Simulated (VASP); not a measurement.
## Si (a cell with a defect): single point with LDA

The system is Si (a cell with a defect).

```xyz
17
Lattice="0.0000 5.4300 5.4300 5.4300 0.0000 5.4300 5.4300 5.4300 0.0000" Properties=species:S:1:pos:R:3 pbc="T T T"
Si    0.0012   -0.0015    0.0012
Si    1.3553    1.3494    1.3536
Si    2.7196    2.7112    0.0367
Si    4.0808    4.0752    1.3552
Si    2.7189    0.0323    2.7156
Si    4.0799    1.3519    4.0785
Si    5.3987    2.7139    2.7174
Si    6.7717    4.0908    4.0951
Si    0.0394    2.7125    2.7175
Si    1.3558    4.0763    4.0805
Si    2.7202    5.3940    2.7194
Si    4.1014    6.7615    4.0992
Si    2.7195    2.7151    5.3980
Si    4.1008    4.0944    6.7662
Si    5.4411    5.4294    5.4341
Si    6.7738    6.7677    6.7719
Si    8.1563    8.1448    8.1491
```

```json
{
  "Program": "VASP 6.6.1",
  "Task": "single point",
  "Functional": "LDA",
  "Potentials or basis": "VASP PAW LDA potentials, release 64 (Si)",
  "Cutoff": "520 eV",
  "k mesh": "2 × 2 × 2",
  "Occupations": "fermi-dirac, width 0.05 eV",
  "Spin": "no spin polarisation"
}
```

* Pressure: 1.7 GPa
* Largest force: 0.029 eV/Å
* Band gap on the k mesh: zero (bands 34 and 35 overlap by 0.24 eV)

Forces on the atoms (eV/Å):
```
Si   0.003  0.000  0.001
Si  -0.012 -0.007 -0.012
Si   0.002  0.004 -0.010
Si   0.002  0.016 -0.017
Si   0.005 -0.012  0.003
Si   0.007 -0.017  0.014
Si   0.028  0.001  0.003
Si  -0.010  0.006  0.009
Si  -0.015  0.003 -0.001
Si  -0.013  0.013  0.006
Si   0.002  0.011 -0.002
Si  -0.003  0.005 -0.005
Si   0.005  0.000  0.017
Si   0.003 -0.003  0.003
Si   0.005 -0.001  0.002
Si  -0.015 -0.015 -0.013
Si   0.004 -0.002  0.002
```

Levels at points of the mesh, in eV from the Fermi level:
| k point | band 30 | band 31 | band 32 | band 33 | band 34 | band 35 | band 36 | band 37 | band 38 | band 39 |
| --- | --- | --- | --- | --- | --- | --- | --- | --- | --- | --- |
| (0.00, 0.00, 0.00) | -1.64 | -0.73 | -0.73 | -0.73 | -0.19 | -0.19 | -0.18 | 0.09 | 0.09 | 0.44 |
| (0.50, 0.00, 0.00) | -1.48 | -1.47 | -1.33 | -1.32 | -0.31 | 0.56 | 0.57 | 0.91 | 0.92 | 1.30 |
| (0.00, 0.50, 0.00) | -1.48 | -1.47 | -1.33 | -1.32 | -0.31 | 0.57 | 0.58 | 0.91 | 0.91 | 1.30 |
| (0.00, 0.00, 0.50) | -1.48 | -1.47 | -1.33 | -1.32 | -0.31 | 0.57 | 0.58 | 0.91 | 0.91 | 1.30 |
| (0.50, 0.50, 0.50) | -1.48 | -1.48 | -1.33 | -1.32 | -0.31 | 0.56 | 0.57 | 0.92 | 0.92 | 1.30 |
| (0.50, 0.50, 0.00) | -1.92 | -1.92 | -1.78 | -0.94 | 0.05 | 0.76 | 1.06 | 1.07 | 1.17 | 1.94 |
| (0.00, 0.50, 0.50) | -1.92 | -1.92 | -1.78 | -0.94 | 0.05 | 0.76 | 1.06 | 1.07 | 1.17 | 1.94 |
| (0.50, 0.00, 0.50) | -1.92 | -1.92 | -1.78 | -0.94 | 0.05 | 0.76 | 1.06 | 1.07 | 1.17 | 1.94 |

Wall time 85 s on 1 thread of Intel(R) Xeon(R) 6975P-C (Granite Rapids), on a shared host, peak memory 0.37 GiB.

Caveat: the k points lie up to 0.50 Å⁻¹ apart.
